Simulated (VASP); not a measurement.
Computed with r2SCAN meta-GGA, VASP's PBE PAW potentials (set 64) (plane waves; VASP).

VASP input:

**INCAR**
```
SYSTEM=LiTaO3
PREC=Accurate; ENCUT=520; LREAL=.False.
LASPH=.True.
EDIFF=1E-6; NELM=100; ALGO=Normal
LMAXMIX=6; LMIXTAU=.True.
ISMEAR=0; SIGMA=0.05
METAGGA=R2SCAN
IBRION=2; NSW=60; ISIF=3
EDIFFG=-0.02
LWAVE=.False.; LCHARG=.False.
```

### POSCAR
```
LiTaO3
1
    2.5668805162     1.4819895625     4.5987291213
   -2.5668805162     1.4819895625     4.5987291213
    0.0000000000    -2.9639781264     4.5987291218
Li Ta O
2 2 6
Direct
  0.7168521659   0.7168521659   0.7168521659
  0.2168521659   0.2168521659   0.2168521659
  0.0010172698   0.0010172698   0.0010172698
  0.5010172698   0.5010172698   0.5010172698
  0.7758082257   0.3847725969   0.1333627417
  0.1333627417   0.7758082257   0.3847725969
  0.3847725969   0.1333627417   0.7758082257
  0.6333627417   0.8847725969   0.2758082257
  0.8847725969   0.2758082257   0.6333627417
  0.2758082257   0.6333627417   0.8847725969
```

**KPOINTS**
```
Automatic mesh
0
Gamma
5 5 5
0 0 0
```

POTCAR, in this order: Li_sv Ta_pv O (PBE.64 set). Program: vasp_std.

Output of the run:

OUTCAR:
```
 ion  position               nearest neighbor table
   1  0.717  0.717  0.717-   7 2.03   5 2.03   6 2.03   8 2.27   9 2.27  10 2.27   4 2.98   3 3.04
                             3 3.04   3 3.04
   2  0.217  0.217  0.217-   8 2.03   9 2.03  10 2.03   7 2.27   5 2.27   6 2.27   3 2.98   4 3.04
                             4 3.04   4 3.04
   3  0.001  0.001  0.001-  10 1.92   9 1.92   8 1.92   6 2.06   5 2.06   7 2.06   2 2.98   1 3.04
                             1 3.04   1 3.04
   4  0.501  0.501  0.501-   6 1.92   5 1.92   7 1.92  10 2.06   9 2.06   8 2.06   1 2.98   2 3.04
                             2 3.04   2 3.04
   5  0.776  0.385  0.133-   4 1.92   1 2.03   3 2.06   2 2.27
   6  0.133  0.776  0.385-   4 1.92   1 2.03   3 2.06   2 2.27
   7  0.385  0.133  0.776-   4 1.92   1 2.03   3 2.06   2 2.27
   8  0.633  0.885  0.276-   3 1.92   2 2.03   4 2.06   1 2.27
   9  0.885  0.276  0.633-   3 1.92   2 2.03   4 2.06   1 2.27
  10  0.276  0.633  0.885-   3 1.92   2 2.03   4 2.06   1 2.27
  LATTYP: Found a trigonal (rhomboedric) cell.
 ALAT       =     5.4711496213
 COS(alpha) =     0.5597654049
 Subroutine PRICEL returns:
 Original cell was already a primitive cell.
 Subroutine GETGRP returns: Found  6 space group operations
The static configuration has the point symmetry C_3 .
 The point group associated with its full space group is C_3v.
The dynamic configuration has the point symmetry C_3 .
 Subroutine INISYM returns: Found  6 space group operations
 Subroutine IBZKPT returns following result:
 Found     19 irreducible k-points:

 Following reciprocal coordinates:
            Coordinates               Weight
  0.000000  0.000000  0.000000      1.000000
  0.200000  0.000000 -0.000000      6.000000
  0.400000  0.000000  0.000000      6.000000
  0.200000  0.200000  0.000000      6.000000
  0.400000  0.200000  0.000000     12.000000
 -0.400000  0.200000  0.000000     12.000000
 -0.200000  0.200000  0.000000      6.000000
  0.400000  0.400000  0.000000      6.000000
 -0.400000  0.400000  0.000000      6.000000
  0.200000  0.200000  0.200000      2.000000
...
```

File OSZICAR:
```
       N       E                     dE             d eps       ncg     rms          rms(c)
DAV:   1     0.535338481487E+03    0.53534E+03   -0.35865E+04  1444   0.182E+03
DAV:   2    -0.149838278567E+03   -0.68518E+03   -0.66333E+03  1792   0.498E+02
DAV:   3    -0.200399102609E+03   -0.50561E+02   -0.50324E+02  1976   0.133E+02
DAV:   4    -0.202820529763E+03   -0.24214E+01   -0.24178E+01  2408   0.244E+01
DAV:   5    -0.203052024863E+03   -0.23150E+00   -0.23148E+00  1956   0.396E+00    0.537E+01
DAV:   6    -0.170989663223E+03    0.32062E+02   -0.56331E+01  1708   0.487E+01    0.208E+01
DAV:   7    -0.166124429728E+03    0.48652E+01   -0.37716E+00  1752   0.127E+01    0.951E+00
DAV:   8    -0.174379628310E+03   -0.82552E+01   -0.23107E+00  1516   0.112E+01    0.196E+00
DAV:   9    -0.166787731334E+03    0.75919E+01   -0.11789E+00  1480   0.771E+00    0.369E-01
DAV:  10    -0.167305445794E+03   -0.51771E+00   -0.29994E-01  1640   0.363E+00    0.363E-01
DAV:  11    -0.167252595058E+03    0.52851E-01   -0.15384E-02  1850   0.967E-01    0.327E-01
DAV:  12    -0.167358146979E+03   -0.10555E+00   -0.46827E-02  1474   0.191E+00    0.157E-01
DAV:  13    -0.167365819422E+03   -0.76724E-02   -0.16370E-02  1474   0.894E-01    0.132E-01
DAV:  14    -0.167361845401E+03    0.39740E-02   -0.16481E-03  1642   0.346E-01    0.835E-02
DAV:  15    -0.167366226127E+03   -0.43807E-02   -0.13047E-03  1474   0.251E-01    0.306E-02
DAV:  16    -0.167368442977E+03   -0.22169E-02   -0.89066E-04  1456   0.264E-01    0.681E-03
DAV:  17    -0.167368291303E+03    0.15167E-03   -0.10204E-04  1492   0.879E-02    0.924E-03
DAV:  18    -0.167368332524E+03   -0.41221E-04   -0.70755E-06  1504   0.171E-02    0.564E-03
DAV:  19    -0.167368448818E+03   -0.11629E-03   -0.34912E-05  1456   0.530E-02    0.119E-03
DAV:  20    -0.167368449616E+03   -0.79847E-06   -0.75817E-07   740   0.740E-03
   1 F= -.16736845E+03 E0= -.16736845E+03  d E =-.167368E+03
       N       E                     dE             d eps       ncg     rms          rms(c)
DAV:   1    -0.167374886915E+03   -0.64381E-02   -0.48027E-01  1444   0.488E+00    0.802E-01
DAV:   2    -0.167370289207E+03    0.45977E-02   -0.31604E-02  1444   0.106E+00    0.376E-01
DAV:   3    -0.167368929442E+03    0.13598E-02   -0.33180E-03  1562   0.411E-01    0.762E-02
DAV:   4    -0.167368979468E+03   -0.50026E-04   -0.55889E-04  1630   0.187E-01    0.398E-02
DAV:   5    -0.167368819928E+03    0.15954E-03   -0.40608E-04  1450   0.160E-01    0.306E-02
DAV:   6    -0.167369014224E+03   -0.19430E-03   -0.27995E-04  1444   0.135E-01    0.811E-03
DAV:   7    -0.167369061673E+03   -0.47449E-04   -0.42054E-05  1444   0.526E-02    0.586E-03
DAV:   8    -0.167369070567E+03   -0.88931E-05   -0.30166E-06  1288   0.139E-02    0.459E-03
DAV:   9    -0.167369070987E+03   -0.42039E-06   -0.91458E-07   746   0.765E-03
   2 F= -.16736907E+03 E0= -.16736907E+03  d E =-.621371E-03
       N       E                     dE             d eps       ncg     rms          rms(c)
DAV:   1    -0.167369954958E+03   -0.88439E-03   -0.56625E-02  1444   0.167E+00    0.275E-01
DAV:   2    -0.167369422220E+03    0.53274E-03   -0.37471E-03  1444   0.366E-01    0.129E-01
DAV:   3    -0.167369277041E+03    0.14518E-03   -0.38551E-04  1562   0.141E-01    0.262E-02
DAV:   4    -0.167369286797E+03   -0.97558E-05   -0.64644E-05  1618   0.635E-02    0.137E-02
DAV:   5    -0.167369268979E+03    0.17817E-04   -0.47162E-05  1444   0.549E-02    0.105E-02
DAV:   6    -0.167369288660E+03   -0.19680E-04   -0.33024E-05  1444   0.468E-02    0.280E-03
DAV:   7    -0.167369294053E+03   -0.53930E-05   -0.50548E-06  1292   0.185E-02    0.204E-03
DAV:   8    -0.167369294758E+03   -0.70535E-06   -0.34704E-07   722   0.496E-03
   3 F= -.16736929E+03 E0= -.16736929E+03  d E =-.845142E-03
       N       E                     dE             d eps       ncg     rms          rms(c)
DAV:   1    -0.167368500682E+03    0.79337E-03   -0.21584E-01  1444   0.308E+00    0.203E-01
DAV:   2    -0.167369536289E+03   -0.10356E-02   -0.11888E-02  1444   0.681E-01    0.146E-01
DAV:   3    -0.167369495890E+03    0.40399E-04   -0.30507E-04  1758   0.132E-01    0.736E-02
DAV:   4    -0.167369471578E+03    0.24312E-04   -0.13903E-04  1546   0.825E-02    0.132E-02
DAV:   5    -0.167369478707E+03   -0.71290E-05   -0.91168E-05  1444   0.848E-02    0.577E-03
DAV:   6    -0.167369512996E+03   -0.34290E-04   -0.26993E-05  1456   0.429E-02    0.410E-03
DAV:   7    -0.167369513013E+03   -0.16641E-07   -0.15978E-06  1078   0.892E-03
   4 F= -.16736951E+03 E0= -.16736951E+03  d E =-.218255E-03
       N       E                     dE             d eps       ncg     rms          rms(c)
DAV:   1    -0.167369477284E+03    0.35712E-04   -0.18832E-02  1444   0.911E-01    0.604E-02
DAV:   2    -0.167369560338E+03   -0.83054E-04   -0.10354E-03  1444   0.201E-01    0.435E-02
DAV:   3    -0.167369554910E+03    0.54275E-05   -0.26769E-05  1734   0.406E-02    0.218E-02
DAV:   4    -0.167369552460E+03    0.24501E-05   -0.14135E-05  1534   0.269E-02    0.394E-03
DAV:   5    -0.167369553884E+03   -0.14236E-05   -0.96189E-06  1292   0.281E-02    0.167E-03
DAV:   6    -0.167369558055E+03   -0.41714E-05   -0.27697E-06  1084   0.136E-02    0.119E-03
DAV:   7    -0.167369558325E+03   -0.26987E-06   -0.20688E-07   722   0.323E-03
   5 F= -.16736956E+03 E0= -.16736956E+03  d E =-.263567E-03
```

**OUTCAR**
```
------------------------ aborting loop because EDIFF is reached ----------------------------------------
  FORCE on cell =-STRESS in cart. coord.  units (eV):
  Direction    XX          YY          ZZ          XY          YZ          ZX
  --------------------------------------------------------------------------------------
  Total        0.0131050      0.0131050      0.0385737      0.0000000      0.0000000     -0.0000000
  in kB        0.1994726      0.1994726      0.5871330      0.0000000      0.0000000     -0.0000000
  external PRESSURE =       0.3286927 kB  Pullay stress =       0.0000000 kB
  volume of cell :      105.26
      direct lattice vectors                 reciprocal lattice vectors
     2.568945981  1.483182060  4.604310627     0.194632353  0.112371036  0.072395918
    -2.568945981  1.483182060  4.604310627    -0.194632353  0.112371036  0.072395918
    -0.000000000 -2.966363120  4.604310627     0.000000000 -0.224742071  0.072395943
 POSITION                                       TOTAL-FORCE (eV/Angst)
 -----------------------------------------------------------------------------------
     -0.00000      0.00000      9.90140         0.000000     -0.000000     -0.005782
     -0.00000      0.00000      2.99493         0.000000     -0.000000     -0.005782
     -0.00000      0.00000      0.01013         0.000000     -0.000000     -0.006421
     -0.00000      0.00000      6.91660         0.000000     -0.000000     -0.006421
      1.00227      1.32483      5.95917         0.005163      0.003426      0.004068
     -1.64848      0.20558      5.95917        -0.005549      0.002758      0.004068
      0.64620     -1.53041      5.95917         0.000386     -0.006185      0.004068
     -0.64620      1.43595      8.26132        -0.000386     -0.006185      0.004068
      1.56667     -0.15835      8.26132        -0.005163      0.003426      0.004068
     -0.92047     -1.27760      8.26132         0.005549      0.002758      0.004068
 -----------------------------------------------------------------------------------
    total drift:                               -0.000000      0.000007     -0.019740
  FREE ENERGIE OF THE ION-ELECTRON SYSTEM (eV)
  ---------------------------------------------------
  free  energy   TOTEN  =      -167.3695583252 eV

  energy  without entropy=     -167.3695583252  energy(sigma->0) =     -167.36955833

 reached required accuracy - stopping structural energy minimisation
```
(Selected blocks of OUTCAR.)

CONTCAR:
```
LiTaO3
   1.00000000000000
     2.5689459811225999    1.4831820600753431    4.6043106271720484
    -2.5689459811225999    1.4831820600753431    4.6043106271720484
    -0.0000000000000000   -2.9663631195373457    4.6043106272826906
  Li              Ta              O
     2     2     6
Direct
     0.7168210762526569    0.7168210762526569    0.7168210762526583
     0.2168210762526569    0.2168210762526569    0.2168210762526584
     0.0007334301790139    0.0007334301790139    0.0007334301790341
     0.5007334301790138    0.5007334301790138    0.5007334301790342
     0.7753672059606931    0.3852177313763456    0.1336735562312782
     0.1336735562312772    0.7753672059606842    0.3852177313763466
     0.3852177313763554    0.1336735562312961    0.7753672059606793
     0.6336735562312961    0.8852177313763555    0.2753672059606793
     0.8852177313763456    0.2753672059606931    0.6336735562312783
     0.2753672059606841    0.6336735562312772    0.8852177313763467
```

**OUTCAR**
```
 val. band max:        1.3670562741   @ k =   0.2000   0.2000   0.2000

 cond. band min:       5.6641036069   @ k =   0.0000   0.0000   0.0000


 Fermi energy:         1.7048359998

 k-point     1 :       0.0000    0.0000    0.0000
  band No.  band energies     occupation
      1     -42.5092      2.00000
      2     -42.5065      2.00000
      3     -33.4384      2.00000
      4     -33.4384      2.00000
      5     -33.4122      2.00000
      6     -33.3139      2.00000
      7     -33.3139      2.00000
      8     -33.2659      2.00000
      9     -17.0228      2.00000
     10     -16.1617      2.00000
     11     -16.1616      2.00000
     12     -15.1769      2.00000
     13     -15.0167      2.00000
     14     -15.0167      2.00000
     15      -3.4442      2.00000
     16      -3.4442      2.00000
     17      -3.3970      2.00000
     18      -2.9733      2.00000
     19      -2.9733      2.00000
     20      -2.6549      2.00000
     21      -1.0073      2.00000
     22      -1.0073      2.00000
     23      -0.8275      2.00000
     24       0.0272      2.00000
     25       0.5731      2.00000
     26       0.7107      2.00000
     27       0.7107      2.00000
     28       0.8687      2.00000
     29       0.8687      2.00000
     30       1.0204      2.00000
     31       1.3499      2.00000
     32       1.3499      2.00000
     33       5.6641      0.00000
     34       5.6641      0.00000
     35       5.9964      0.00000
     36       7.6426      0.00000
     37       7.6426      0.00000
     38       8.2653      0.00000

 k-point     2 :       0.2000    0.0000   -0.0000
  band No.  band energies     occupation
      1     -42.5090      2.00000
      2     -42.5067      2.00000
      3     -33.4282      2.00000
      4     -33.4269      2.00000
      5     -33.3978      2.00000
      6     -33.3271      2.00000
      7     -33.3262      2.00000
      8     -33.2797      2.00000
      9     -16.8533      2.00000
     10     -16.0745      2.00000
...
```

Unless said otherwise, spin-orbit coupling is left out, though it shifts the bands of the heavy elements here.

The structure comes from a computed database's LiTaO3 entry (R3c); how it stands against other phases isn't given here. This run relaxes it. Symmetry was kept, so distortions that lower it aren't found. The start is the result of an earlier pass.
